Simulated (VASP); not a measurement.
```
CELL_PARAMETERS angstrom
      2.04562    -5.86248     0.00000
      2.04562     5.86248     0.00000
      0.00000     0.00000     4.08918
ATOMIC_POSITIONS crystal
  Sn 0.87252 0.12748 0.75000
  Sn 0.12748 0.87252 0.25000
  S  0.65329 0.34671 0.75000
  S  0.34671 0.65329 0.25000
```

Method: r2SCAN meta-GGA, VASP's PBE PAW potentials (set 64) (plane waves; VASP). Settings: 400 eV cut-off, 7×7×6 Γ-centred mesh, tetrahedra with Blöchl corrections, potentials Sn_d S.

Unless said otherwise, spin-orbit coupling is left out, though it shifts the bands of the heavy elements here.

Give the energies of bands 13 to 23 at the high-symmetry points, in eV from the valence-band maximum.

| band | Γ | Y | C0 | Z | A0 | T | S | R |
|---|---|---|---|---|---|---|---|---|
| 13 | -6.43 | -7.52 | -8.54 | -7.61 | -6.68 | -8.13 | -8.33 | -6.55 |
| 14 | -5.72 | -4.89 | -7.20 | -7.61 | -6.68 | -8.13 | -7.52 | -6.55 |
| 15 | -4.89 | -4.09 | -3.63 | -3.95 | -5.76 | -2.50 | -3.27 | -5.67 |
| 16 | -4.08 | -3.83 | -2.58 | -3.95 | -5.76 | -2.50 | -3.24 | -5.67 |
| 17 | -3.84 | -2.71 | -2.53 | -2.41 | -3.80 | -2.44 | -2.50 | -4.24 |
| 18 | -2.73 | -2.65 | -2.34 | -2.41 | -3.80 | -2.44 | -2.37 | -4.24 |
| 19 | -2.35 | -2.38 | -1.51 | -0.59 | -2.28 | -1.15 | -1.09 | -2.28 |
| 20 | -0.75 | -0.88 | -0.02 | -0.59 | -2.28 | -1.15 | -0.21 | -2.28 |
| 21 | 3.78 | 0.47 | 1.33 | 1.26 | 2.71 | 2.06 | 1.55 | 2.83 |
| 22 | 4.24 | 3.85 | 1.50 | 1.26 | 2.71 | 2.06 | 1.60 | 2.83 |
| 23 | 4.45 | 3.88 | 2.17 | 2.02 | 4.86 | 2.45 | 1.68 | 4.74 |

The gap is indirect, 0.47 eV, from the valence maximum at (0.29, 0.29, 0.00) to the conduction minimum at Y.

The structure comes from a computed database's SnS entry (Cmcm); how it stands against other phases isn't given here. It was relaxed first.
